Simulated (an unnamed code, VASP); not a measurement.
## AlN: VASP beside the unnamed code

Aim: how closely do two programs agree when they are given the same cell, functional and k mesh? The cell is taken from a series of runs on this material, whose earlier steps may have relaxed, scaled, displaced or heated it; both programs get it as it stands.

Main program and level: unnamed code; plane waves, with VASP 6.6.1 beside it; HSE06.

### 1. Set-up

The cell holds 2 atoms: 1 Al and 1 N. Its edges and angles: a = 3.111 Å, b = 3.111 Å, c = 23.200 Å, α = 90.0°, β = 90.0°, γ = 120.0°. Vacuum lies along c.

### 2. The unnamed code: single point, HSE06

The unnamed code runs on its PAW soft_1 files.

A single point takes one fixed geometry, so differences don't come from the geometry; what else differs is listed under the comparison.

File input.yaml:

```yaml
crystal:
  lattice:
    - [3.1108290794, 0.0, 0.0]
    - [-1.5554145397, 2.6940570096, 0.0]
    - [0.0, 0.0, 23.2]
  atoms:
    - { symbol: Al, position: [0.3333333333, 0.6666666667, 0.5] }
    - { symbol: "N", position: [0.6666666667, 0.3333333333, 0.5] }
  periodic: [true, true, false]
kpoints:
  mp_grid: { grid: [6, 6, 1] }
  band_path:
    path: [[0.0, 0.0, 0.0], [0.5, 0.0, 0.0], [0.3333333333, 0.3333333333, 0.0]]
    npoints: 1
hamiltonian:
  xc: hse06
  pseudopotentials: { kind: paw, paw: { folder: soft_1 } }
scf:
  occupations: { method: fixed }
  n_extra_bands: 4
output:
  eigenvalues: true
  write_density: true
  write_potential: true
  elf: true
  volumetric_format: npy
```

Run with:

```console
$ dft run input.yaml --threads 4 --pin off --max-ram 17510MiB --backend cpu --events-out ev --progress --plain --runs-dir out
```

Numbers of over 12 decimals in the logs are rounded to 6 here.

The program printed:

```text
scf.n_extra_bands = 4 over 4 filled bands (N_el = 8.0): the run solves 8 bands
Engine: dft, aarch64-unknown-linux-gnu
Pseudopotentials: kind: paw
Pseudopotential: Al, paw, valence charge 3, recommended cutoff 420 eV (normal), soft_1/Al.paw
Pseudopotential: N, paw, valence charge 5, recommended cutoff 420 eV (normal), soft_1/N.paw
Functional definition: HSE06
  parameter a = 0.25
  parameter omega = 0.11/bohr
  exchange = pbe_x - a*pbe_x_sr(omega) + a*exact_x_sr(omega)
  correlation = pbe_c
davidson cushion auto → on  (no smearing: the cushion is to keep the highest requested band from converging to the state above it; pin scf.eigensolver.cushion to override)
Crystal: 2 atoms, lattice volume = 194.433 Å³
Basis set: ecut = 420 eV, 3761 PW (Γ)
Bands: 8, of which v1, the nominal top of the filled ones, is band 4 counted from 1 (3 counted from 0)
Symmetry: 12 space group operations
Space group: P-6m2 (ITA 187), of the structure as read, at distance tolerance 5.8e-5 Å
k-points: 7 of 36 (time reversal used)
Non-local potential: Al, projectors of the file, l = 0: 2, l = 1: 2, l = 2: 1
Non-local potential: N, projectors of the file, l = 0: 2, l = 1: 2, l = 2: 1
PAW form: soft (Blöchl's): semilocal exchange-correlation on the pseudo side does not see the compensation charge
PAW frozen core: Al, regenerated for the run's functional, and the local potential with it (the file was generated under x = pbe(κ = 0.804, μ = 0.219515), c = pbe(β = 0.066725))
PAW frozen core: N, regenerated for the run's functional, and the local potential with it (the file was generated under x = pbe(κ = 0.804, μ = 0.219515), c = pbe(β = 0.066725))
PAW one-centre angular grid: Al, 110 points (default); XC on 64 Gauss nodes
PAW one-centre angular grid: N, 110 points (default); XC on 64 Gauss nodes
Initial density: superposition of atomic densities (neutral atoms: chi_scale 0, normalization atom)
Initial wavefunctions: pseudopotential atomic-orbital guess
Functional: x = pbe(κ = 0.804, μ = 0.219515), c = pbe(β = 0.066725), warm-up for x = pbe(κ = 0.804, μ = 0.219515) + 0.25 (exact − pbe) at short range (hse, ω = 0.207870 Å⁻¹), c = pbe(β = 0.066725); HSE06 as pw.x's `hse` composes it (authors' and Libxc's form: `xc: wpbeh`)
SCF iter   1: F=—  HF=-927.169965 eV  |F-HF|=—  |Δ(HF+E_count)|=         —  Δρ=6.96e-2  dr2=1.30e1  ethr=1.00e-1  ⟨swp⟩=6.3  Hψ=236  notcnv=0
preconditioner: auto → none  [insulator: Δε(μ)=6.181 eV  Ē_g=15.438 eV  n_scr=10 (ndim 8)  ℏωp=7.5 eV  f_vac=0.744]
SCF iter   2: F=—  HF=-924.193158 eV  |F-HF|=—  |Δ(HF+E_count)|=    2.98e0  Δρ=4.82e-2  dr2=3.48e0  ethr=1.00e-1  ⟨swp⟩=5.1  Hψ=211  notcnv=0  defer=6
iter 3 solved again at ethr=2.04e-3 eV; its pass at ethr=4.35e-2 eV (dr2=1.63e-1 eV) is discarded
SCF iter   3: F=—  HF=-923.270402 eV  |F-HF|=—  |Δ(HF+E_count)|=   9.23e-1  Δρ=1.09e-2  dr2=1.66e-1  ethr=2.04e-3  ⟨swp⟩=4.4  Hψ=347  notcnv=0  defer=6
SCF iter   4: F=—  HF=-923.242370 eV  |F-HF|=—  |Δ(HF+E_count)|=   2.80e-2  Δρ=3.73e-3  dr2=3.85e-2  ethr=2.04e-3  ⟨swp⟩=4.0  Hψ=183  notcnv=0  defer=3
SCF iter   5: F=—  HF=-923.232074 eV  |F-HF|=—  |Δ(HF+E_count)|=   1.03e-2  Δρ=1.54e-3  dr2=7.30e-3  ethr=4.81e-4  ⟨swp⟩=3.0  Hψ=165  notcnv=0
SCF iter   6: F=-923.229501 eV  HF=-923.229542 eV  |F-HF|=4.12e-5  |Δ(HF+E_count)|=   2.53e-3  Δρ=2.22e-4  dr2=5.10e-5  ethr=9.13e-5  ⟨swp⟩=3.7  Hψ=176  notcnv=0
SCF 1 stopped early in 6 iterations: F = -923.229501 eV  dr2 = 5.10e-5
  greatest PAW one-centre occupation: 0.792 electrons in one spin orbital (limit 2), on the N atom at site 1 (counted from 0), in its partial waves of l = 0
Initial density: handed on by an earlier stage of this run
Initial wavefunctions: those handed on with the density
Functional: x = pbe(κ = 0.804, μ = 0.219515) + 0.25 (exact − pbe) at short range (hse, ω = 0.207870 Å⁻¹), c = pbe(β = 0.066725); HSE06 as pw.x's `hse` composes it (authors' and Libxc's form: `xc: wpbeh`)
Exchange kernel: α = 0.2500, screened, ω = 0.2079 Å⁻¹, Wigner–Seitz truncation, v(0) = 1043.7999 eV·Å³, q-mesh 6×6×1, nearest image of the exchange supercell L = 18.66 Å, pair-density grid 15×15×108, without the augmentation charges, whose exchange is taken in its separable form by FFT convolution over the k-point mesh (sized by the pseudopotential files, 20×20×160 at the most)
Frozen-core exchange: fock
SCF iter   1: F=—  HF=-923.600117 eV  |F-HF|=—  |Δ(HF+E_count)|=         —  Δρ=1.92e-3  dr2=7.74e-3  ethr=6.37e-6  ⟨swp⟩=10.7  Hψ=396  notcnv=0
preconditioner: auto → none  [insulator: Δε(μ)=4.107 eV  Ē_g=13.186 eV  n_scr=10 (ndim 8)  ℏωp=7.5 eV  f_vac=0.788]
SCF iter   2: F=—  HF=-923.598187 eV  |F-HF|=—  |Δ(HF+E_count)|=   1.93e-3  Δρ=9.43e-4  dr2=2.75e-3  ethr=6.37e-6  ⟨swp⟩=3.1  Hψ=194  notcnv=0
SCF iter   3: F=—  HF=-923.597260 eV  |F-HF|=—  |Δ(HF+E_count)|=   9.28e-4  Δρ=7.72e-5  dr2=3.15e-4  ethr=6.37e-6  ⟨swp⟩=4.3  Hψ=206  notcnv=0
SCF iter   4: F=—  HF=-923.600119 eV  |F-HF|=—  |Δ(HF+E_count)|=   2.86e-3  Δρ=1.88e-4  dr2=7.17e-5  ethr=2.78e-7  ⟨swp⟩=5.0  Hψ=261  notcnv=0  defer=3
SCF iter   5: F=—  HF=-923.600098 eV  |F-HF|=—  |Δ(HF+E_count)|=   2.11e-5  Δρ=1.48e-5  dr2=5.08e-6  ethr=2.78e-7  ⟨swp⟩=3.6  Hψ=182  notcnv=0
SCF iter   6: F=-923.600131 eV  HF=-923.600132 eV  |F-HF|=1.24e-6  |Δ(HF+E_count)|=   3.45e-5  Δρ=2.51e-5  dr2=2.02e-6  ethr=6.75e-9  ⟨swp⟩=5.6  Hψ=266  notcnv=0  defer=5
SCF 2 stopped early in 6 iterations: F = -923.600131 eV  dr2 = 2.02e-6
  greatest PAW one-centre occupation: 0.793 electrons in one spin orbital (limit 2), on the N atom at site 1 (counted from 0), in its partial waves of l = 0
hybrid outer 1: dexx = +3.168e-3 eV, tail = 7.18e-6 eV
Exchange kernel: α = 0.2500, screened, ω = 0.2079 Å⁻¹, Wigner–Seitz truncation, v(0) = 1043.7999 eV·Å³, q-mesh 6×6×1, nearest image of the exchange supercell L = 18.66 Å, pair-density grid 15×15×108, without the augmentation charges, whose exchange is taken in its separable form by FFT convolution over the k-point mesh (sized by the pseudopotential files, 20×20×160 at the most)
Frozen-core exchange: fock
SCF iter   1: F=—  HF=-923.600120 eV  |F-HF|=—  |Δ(HF+E_count)|=         —  Δρ=6.84e-6  dr2=3.79e-8  ethr=4.49e-7  ⟨swp⟩=2.0  Hψ=140  notcnv=0
preconditioner: auto → none  [insulator: Δε(μ)=4.060 eV  Ē_g=13.089 eV  n_scr=10 (ndim 8)  ℏωp=7.5 eV  f_vac=0.791]
SCF iter   2: F=-923.600120 eV  HF=-923.600120 eV  |F-HF|=2.65e-9  |Δ(HF+E_count)|=   5.10e-8  Δρ=2.33e-6  dr2=1.98e-8  ethr=3.40e-10  ⟨swp⟩=5.9  Hψ=263  notcnv=0  defer=3
SCF 3 converged in 2 iterations: F = -923.600120 eV  dr2 = 1.98e-8
hybrid outer 2: dexx = +9.913e-8 eV, tail = 4.44e-8 eV, Δε = 3.86e-3 eV (about 4.14e-4 eV left of the loop's levels)
NSCF: frozen V_eff on 3 k-points
WARN: The output density's exchange-correlation potential varies sharply where the density is thin. Do not read a vacuum level from v_tot or v_xc, or from such a field of the output density. On a cell that repeats whose density bears no net charge and no dipole along the vacuum's axis use v_es (v_loc + v_h of the components); under efield.dipole_correction with no amplitude use v_es + v_field, which holds any externa [...]
hybrid SCF converged: 2 outer / 8 inner (+6 warm-up), last move |dexx| = 9.91e-8 eV, tail = 4.44e-8 eV
Stability not checked: this state was not tested for a lower state beside it, because the functional holds exact exchange (a hybrid, or Hartree-Fock), whose exchange loop this test does not read (fock_operator; see scf.lower_state_search)
Free energy (F): -923.600120 eV
Frozen-core exchange: fock
Harris-Foulkes:  -923.600120 eV  (|F-HF|=2.65e-9)
Internal energy: -923.600120 eV  (E = F + TS)
E sigma→0 (E₀):  -923.600120 eV
Fermi energy:    -6.059564 eV
--- Per-component energies (eV) ---
  E_band       = -90.059651
  E_kinetic    = 154.110449
  E_local      = -3834.063938  (includes V_loc(G=0)·N_el)
  E_nonlocal   = 44.206932
  E_hartree    = 1843.000102
  E_xc         = -79.129630
  E_vxc        = -84.359086  (∫ρ·V_xc dr)
  E_exx        = -17.575464  (= α·E_x^exact, valence–valence)
  E_paw        = -599.115564  (= ΣΔE_a)
  E_vpaw       = -20.805398  (= ΣTr[D̂ρ^β])
  E_aug_tail   = 0.000870  (compensation charges beyond the density's cutoff)
  E_ewald      = 1565.033118
  E_core_change = -0.066995  (= ΣΔE_core)
  E_smearing   = -0.000000  (= −TS)
  E_closure    = 0.000000  (closes the sum)
  Σ components = -923.600120   (vs F -923.600120, Δ=-1.14e-13)
--- Band table (eV; the first three rows and the last of 7) ---
  k-point 0: bands = ["-21.1833", "-8.4983", "-6.8562", "-6.8562", "-2.0003", "-0.2860", "0.2825", "0.7845"]
  k-point 1: bands = ["-20.8720", "-8.1908", "-8.0906", "-7.0782", "-1.1667", "0.1917", "0.9061", "1.2846"]
  k-point 2: bands = ["-20.1396", "-10.3221", "-7.4803", "-7.0703", "0.4907", "0.9525", "2.5459", "2.5878"]
  k-point 6: bands = ["-19.4828", "-10.1923", "-10.0139", "-6.0596", "1.3620", "3.4696", "3.5825", "4.5876"]
  the weakly bound empty levels are not read free of the cell's end (exact_exchange)
```

Wall time 15 s (4 threads of Arm Neoverse V1, shared host); peak memory 0.82 GiB.

### 3. VASP: single point, HSE06

The same cell, functional and mesh now go to VASP, with its own data sets.

Lines of VASP's logs that name or quote its potential files are left out.

The run reads the wave functions of an earlier VASP run, which isn't shown here.

File INCAR:

```
SYSTEM = AlN
PREC = Accurate
ENCUT = 520
EDIFF = 1E-06
NELM = 100
ISMEAR = 0
SIGMA = 0.01
LREAL = .FALSE.
ALGO = Normal
LHFCALC = .TRUE.
AEXX = 0.25
GGA = PE
HFSCREEN = 0.208
LASPH = .TRUE.
NBANDS = 10
PRECFOCK = Fast
LORBIT = 11
LWAVE = .FALSE.
LCHARG = .FALSE.
KPAR = 4
ISIF = 2
LDIPOL = .TRUE.
IDIPOL = 3
DIPOL = 0.5 0.5 0.5
LVHAR = .TRUE.
```

File POSCAR:

```
AlN
1.0
    3.1108290794      0.0000000000      0.0000000000
   -1.5554145397      2.6940570096      0.0000000000
    0.0000000000      0.0000000000     23.2000000000
Al N
1 1
Direct
    0.3333333333      0.6666666667      0.5000000000
    0.6666666667      0.3333333333      0.5000000000
```

File KPOINTS:

```
Automatic mesh
0
Gamma
6 6 1
0 0 0
```

PAW data sets: Al and N (PBE family, release 64).

Run with:

```console
$ mpirun -np 4 vasp_std
```

The program printed:

```text
[banner, memory and clock lines left out]
running    4 mpi-ranks, on    1 nodes
 distrk:  each k-point on    1 cores,    4 groups
 distr:  one band on    1 cores,    1 groups

 POSCAR found type information on POSCAR AlN
 POSCAR found :  2 types and       2 ions
 LDA part: xc-table for (Slater+PW92), standard interpolation
 found WAVECAR, reading the header
 POSCAR, INCAR and KPOINTS ok, starting setup
 FFT: planning ... GRIDC
 FFT: planning ... GRID_SOFT
 FFT: planning ... GRID
 reading WAVECAR
 the WAVECAR file was read successfully
 initial charge from wavefunction
 entering main loop
       N       E                     dE             d eps       ncg     rms          rms(c)
DAV:   1    -0.163332988831E+02   -0.16333E+02   -0.58411E-01   178   0.472E+00    0.919E+00
DAV:   2    -0.163360980964E+02   -0.27992E-02   -0.84958E-03   206   0.832E-01    0.614E+00
DAV:   3    -0.163351421124E+02    0.95598E-03   -0.66175E-04   208   0.143E-01    0.373E+00
DAV:   4    -0.163348114700E+02    0.33064E-03   -0.16369E-04   206   0.705E-02    0.218E+00
DAV:   5    -0.163346821368E+02    0.12933E-03   -0.36286E-05   214   0.469E-02    0.126E+00
DAV:   6    -0.163346296131E+02    0.52524E-04   -0.15631E-05   232   0.315E-02    0.729E-01
DAV:   7    -0.163346080497E+02    0.21563E-04   -0.64736E-06   194   0.181E-02    0.419E-01
DAV:   8    -0.163345999352E+02    0.81145E-05   -0.31280E-06   190   0.110E-02    0.243E-01
DAV:   9    -0.163345978012E+02    0.21340E-05   -0.15543E-06   182   0.734E-03    0.138E-01
DAV:  10    -0.163345987493E+02   -0.94814E-06   -0.75260E-07   180   0.493E-03
   1 F= -.16334599E+02 E0= -.16334599E+02  d E =-.462518E-20
```

From OUTCAR (step 3):

```text
ion  position               nearest neighbor table
   1  0.333  0.667  0.500-   2 1.80   2 1.80   2 1.80
   2  0.667  0.333  0.500-   1 1.80   1 1.80   1 1.80

  LATTYP: Found a hexagonal cell.
 ALAT       =     3.1108290794
 C/A-ratio  =     7.4578189312

 Subroutine GETGRP returns: Found 12 space group operations
 (whereof 12 operations were pure point group operations)

The static configuration has the point symmetry D_3h.

 Found      7 irreducible k-points:

   k-points           NKPTS =      7   k-points in BZ     NKDIM =     36   number of bands    NBANDS=     10

   dimension x,y,z NGX =    24 NGY =   24 NGZ =  180
   dimension x,y,z NGXF=    48 NGYF=   48 NGZF=  360

   ENCUT  =  520.0 eV  38.22 Ry    6.18 a.u.   5.78  5.78 43.14*2*pi/ulx,y,z

   NELECT =       8.0000    total number of electrons

 k-points in reciprocal lattice and weights: Automatic mesh
   0.00000000  0.00000000  0.00000000       0.028
   0.16666667 -0.00000000  0.00000000       0.167
   0.33333333 -0.00000000  0.00000000       0.167
   0.50000000  0.00000000  0.00000000       0.083
   0.16666667  0.16666667  0.00000000       0.167
   0.33333333  0.16666667  0.00000000       0.333
   0.33333333  0.33333333  0.00000000       0.056

  exchange ACFDT corr.  =         0.00000000  see jH, gK, PRB 81, 115126

 dipolmoment           0.000000      0.000000      0.000000 electrons x Angstroem

 average (electrostatic) potential at core
       1 -77.9207       2 -64.8744

 E-fermi :  -4.8325

 k-point     1 :       0.0000    0.0000    0.0000
  band No.  band energies     occupation
      1     -20.0578      2.00000
      2      -7.3458      2.00000
      3      -5.6906      2.00000
      4      -5.6906      2.00000
      5      -0.8378      0.00000
      6       0.7490      0.00000
      7       0.9876      0.00000
      8       1.6640      0.00000
      9       1.6758      0.00000
    ...

 k-point     2 :       0.1667   -0.0000    0.0000
  band No.  band energies     occupation
      1     -19.7431      2.00000
      2      -7.0368      2.00000
      3      -6.9364      2.00000
      4      -5.9182      2.00000
      5      -0.0070      0.00000
      6       1.2480      0.00000
      7       1.5795      0.00000
      8       2.1776      0.00000
      9       2.3008      0.00000
    ...

 k-point     3 :       0.3333   -0.0000    0.0000
  band No.  band energies     occupation
      1     -19.0015      2.00000
      2      -9.1879      2.00000
      3      -6.3297      2.00000
      4      -5.9113      2.00000
      5       1.6517      0.00000
      6       2.0965      0.00000
      7       3.2866      0.00000
      8       3.5031      0.00000
      9       3.8967      0.00000
    ...

  Total       -0.3613691     -0.3613691      0.0132269      0.0000000      0.0000000      0.0000000
  in kB       -2.9777665     -2.9777665      0.1089927      0.0000000      0.0000000      0.0000000
  external PRESSURE =      -1.9488468 kB  Pullay stress =       0.0000000 kB

  energy-cutoff  :      520.00
  volume of cell :      194.43
      direct lattice vectors                 reciprocal lattice vectors
     3.110829079  0.000000000  0.000000000     0.321457713  0.185593697  0.000000000
    -1.555414540  2.694057010  0.000000000     0.000000000  0.371187394  0.000000000
     0.000000000  0.000000000 23.200000000     0.000000000  0.000000000  0.043103448

 POSITION                                       TOTAL-FORCE (eV/Angst)
 -----------------------------------------------------------------------------------
     -0.00000      1.79604     11.60000        -0.000000     -0.000000      0.000000
      1.55541      0.89802     11.60000         0.000000      0.000000      0.000000
 -----------------------------------------------------------------------------------
    total drift:                               -0.000001      0.000000     -0.000000

  FREE ENERGIE OF THE ION-ELECTRON SYSTEM (eV)
  ---------------------------------------------------
  free  energy   TOTEN  =       -16.3345987493 eV

  energy  without entropy=      -16.3345987493  energy(sigma->0) =      -16.33459875

 vacuum level on the upper side and lower side of the slab         1.222         1.222

 total charge
# of ion       s       p       d       tot
------------------------------------------
    1        0.452   0.469   0.000   0.921
    2        1.227   2.629   0.000   3.856
--------------------------------------------------
tot          1.679   3.097   0.000   4.777

[... 3 further parts left out ...]
```

The k-mesh is coarse for exact exchange; levels may shift by about 0.1 eV on a finer one.

### 4. Comparison

Known differences besides the potentials themselves: exact exchange at q = 0 is treated differently, which shows on coarse meshes; VASP keeps PBE cores, the unnamed code makes them for the functional; fixed occupations in the unnamed code, narrow Gaussian smearing in VASP; the unnamed code cuts the interaction across the vacuum, VASP repeats the sheet with a dipole correction (LDIPOL); the cutoff is 420 eV in the unnamed code and 520 eV in VASP; VASP takes a coarser grid for exact exchange (PRECFOCK = Fast). Total energies have different zeros and are not compared.

The two programs side by side:

```csv
quantity,unnamed code,VASP,difference
gap on the k mesh (eV),4.059,4.057,+0.002
```

A gap on the mesh is an upper bound, since the band edges may lie between its points. Where the cell holds vacuum, a pressure given here is an average over it and none of the material.

### 5. What came out

* difference in gap on the k mesh (single point, HSE06): 0.0023 eV

**Reading.** The difference in gap on the k mesh is 0.0023 eV (single point, HSE06), within the 0.08 eV picked in this series as the mark of a large difference. How closely two codes agree says nothing of how well the functional describes the real material.

[Lines on the potential files, build, host, timing and source positions are cut from VASP's logs without a mark.]

[Logs are printed without paths, hosts, clocks, repeated set-up lines and the standing remarks that a program may print on its own settings, such as how far it seeks lower states.]

[Hosts, paths, dates, database ids (printed as entryN), source tags and the programs' standing remarks are cut or masked in the printed files.]

[VASP runs that did not converge can be left out without a line of their own.]
